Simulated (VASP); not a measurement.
Enthalpies of GeSn, a hypothetical ordered 1:1 compound, started in several structure types, each of which keeps its space group, in meV/atom over the wurtzite form. The zinc blende and β-tin-like forms, natural rivals for these elements, are not compared, nor is separation into Ge and Sn. These are PBEsol GGA, VASP's PBE PAW potentials (set 64) (plane waves; VASP) values and carry that method's errors.

```
P (GPa)  wurtzite  NiAs type  rock salt  CsCl type
-------  --------  ---------  ---------  ---------
0               0         88         64        122
5               0        -57        -98        -72
10              0       -186       -224       -232
20              0       -434       -468       -537
30              0       -659       -686       -815
45              0       -974       -980      -1211
```

### Question
Which of these four forms has the lowest enthalpy at each pressure?

### Answer
The wurtzite form is lowest at zero pressure; rock salt takes over from wurtzite near 2 GPa; CsCl type takes over from rock salt at roughly 10 GPa, where the two lie too close for these runs to settle their order, and is clearly lowest from 20 GPa on (by linear interpolation, static lattice, among these forms alone).

Structures that changed their space group on the way, and pressures that one of them lacks, are left out.
